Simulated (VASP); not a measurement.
OSZICAR of a VASP run on P (black):

**OSZICAR**
```
       N       E                     dE             d eps       ncg     rms          rms(c)
DAV:   1     0.650624093570E+02    0.65062E+02   -0.86237E+03  1092   0.123E+03
DAV:   2    -0.174594307259E+02   -0.82522E+02   -0.80293E+02  1428   0.174E+02
DAV:   3    -0.215495190639E+02   -0.40901E+01   -0.40616E+01  1464   0.426E+01
DAV:   4    -0.216066915797E+02   -0.57173E-01   -0.57128E-01  1360   0.585E+00
DAV:   5    -0.216079244743E+02   -0.12329E-02   -0.12327E-02  1514   0.786E-01    0.101E+01
DAV:   6    -0.215075460296E+02    0.10038E+00   -0.59908E-02  1314   0.150E+00    0.601E+00
DAV:   7    -0.214644154732E+02    0.43131E-01   -0.10401E-01  1368   0.205E+00    0.250E-01
DAV:   8    -0.214644833422E+02   -0.67869E-04   -0.89549E-03  1272   0.657E-01    0.124E-01
DAV:   9    -0.214645554339E+02   -0.72092E-04   -0.38312E-04  1452   0.144E-01    0.684E-02
DAV:  10    -0.214645767217E+02   -0.21288E-04   -0.53083E-05  1332   0.470E-02    0.272E-02
DAV:  11    -0.214645857673E+02   -0.90456E-05   -0.12642E-05  1338   0.303E-02    0.799E-03
DAV:  12    -0.214645861579E+02   -0.39062E-06   -0.41949E-07   822   0.483E-03
   1 F= -.22174994E+02 E0= -.22174979E+02  d E =-.221750E+02
       N       E                     dE             d eps       ncg     rms          rms(c)
DAV:   1    -0.214654974687E+02   -0.91170E-03   -0.11100E-01  1152   0.202E+00    0.325E-01
DAV:   2    -0.214644592032E+02    0.10383E-02   -0.59440E-03  1374   0.556E-01    0.132E-01
DAV:   3    -0.214638027698E+02    0.65643E-03   -0.10756E-03  1326   0.210E-01    0.525E-02
DAV:   4    -0.214637481264E+02    0.54643E-04   -0.33271E-04  1410   0.111E-01    0.162E-02
DAV:   5    -0.214637492939E+02   -0.11676E-05   -0.21362E-05  1350   0.329E-02    0.117E-02
DAV:   6    -0.214637502753E+02   -0.98138E-06   -0.25432E-06  1004   0.111E-02
   2 F= -.22176226E+02 E0= -.22176224E+02  d E =-.123218E-02
       N       E                     dE             d eps       ncg     rms          rms(c)
DAV:   1    -0.214640131283E+02   -0.26383E-03   -0.12576E-03  1140   0.214E-01    0.349E-02
DAV:   2    -0.214640004468E+02    0.12682E-04   -0.67940E-05  1374   0.594E-02    0.145E-02
DAV:   3    -0.214639925292E+02    0.79176E-05   -0.12683E-05  1308   0.228E-02    0.566E-03
DAV:   4    -0.214639916482E+02    0.88094E-06   -0.37190E-06  1056   0.119E-02
   3 F= -.22176242E+02 E0= -.22176240E+02  d E =-.124825E-02
       N       E                     dE             d eps       ncg     rms          rms(c)
DAV:   1    -0.214659242160E+02   -0.19317E-02   -0.19701E-02  1122   0.816E-01    0.878E-02
DAV:   2    -0.214657291721E+02    0.19504E-03   -0.11633E-03  1446   0.231E-01    0.532E-02
DAV:   3    -0.214656497497E+02    0.79422E-04   -0.21615E-04  1268   0.878E-02    0.182E-02
DAV:   4    -0.214656452084E+02    0.45413E-05   -0.22838E-05  1446   0.313E-02    0.857E-03
DAV:   5    -0.214656440314E+02    0.11770E-05   -0.88075E-07   696   0.686E-03    0.406E-03
DAV:   6    -0.214656435267E+02    0.50467E-06   -0.42698E-07   612   0.468E-03
   4 F= -.22176602E+02 E0= -.22176599E+02  d E =-.360057E-03
       N       E                     dE             d eps       ncg     rms          rms(c)
DAV:   1    -0.214657758181E+02   -0.13179E-03   -0.19014E-04  1128   0.803E-02    0.860E-03
DAV:   2    -0.214657739923E+02    0.18258E-05   -0.11055E-05  1452   0.225E-02    0.525E-03
DAV:   3    -0.214657731680E+02    0.82422E-06   -0.18980E-06   738   0.869E-03
   5 F= -.22176605E+02 E0= -.22176602E+02  d E =-.362913E-03
       N       E                     dE             d eps       ncg     rms          rms(c)
DAV:   1    -0.214670819718E+02   -0.13080E-02   -0.15990E-02  1092   0.676E-01    0.738E-02
DAV:   2    -0.214670090513E+02    0.72920E-04   -0.72750E-04  1326   0.198E-01    0.379E-02
DAV:   3    -0.214669546617E+02    0.54390E-04   -0.90796E-05  1200   0.576E-02    0.161E-02
DAV:   4    -0.214669479499E+02    0.67118E-05   -0.24369E-05  1446   0.291E-02    0.108E-02
DAV:   5    -0.214669466379E+02    0.13121E-05   -0.18095E-06   834   0.959E-03    0.165E-03
DAV:   6    -0.214669466256E+02    0.12214E-07   -0.53732E-07   612   0.545E-03
   6 F= -.22176845E+02 E0= -.22176843E+02  d E =-.240513E-03
       N       E                     dE             d eps       ncg     rms          rms(c)
DAV:   1    -0.214714257193E+02   -0.44791E-02   -0.14428E-01  1092   0.203E+00    0.221E-01
DAV:   2    -0.214707704515E+02    0.65527E-03   -0.65802E-03  1302   0.596E-01    0.115E-01
DAV:   3    -0.214702816657E+02    0.48879E-03   -0.79135E-04  1200   0.171E-01    0.487E-02
DAV:   4    -0.214702212084E+02    0.60457E-04   -0.23076E-04  1434   0.887E-02    0.317E-02
DAV:   5    -0.214702171329E+02    0.40755E-05   -0.20286E-05  1322   0.305E-02    0.577E-03
DAV:   6    -0.214702169244E+02    0.20852E-06   -0.65110E-06  1272   0.161E-02
   7 F= -.22177297E+02 E0= -.22177295E+02  d E =-.691980E-03
```

Which electronic solver shows in the log?

It is blocked Davidson (ALGO = Normal, or the opening steps of other solvers). The INCAR had ALGO = Normal.

Can the final energy be trusted as converged?

The run converged. It stopped with EDIFF = 1E-6, NELM = 100, NSW = 60 and EDIFFG = -0.02 after 7 ionic steps (PBE GGA with D3 dispersion (zero damping), plane waves, VASP's PBE PAW potentials (set 64)).

The compound is P in the black structure. This run relaxes it. Symmetry was kept, so distortions that lower it aren't found. The start is the result of an earlier pass.
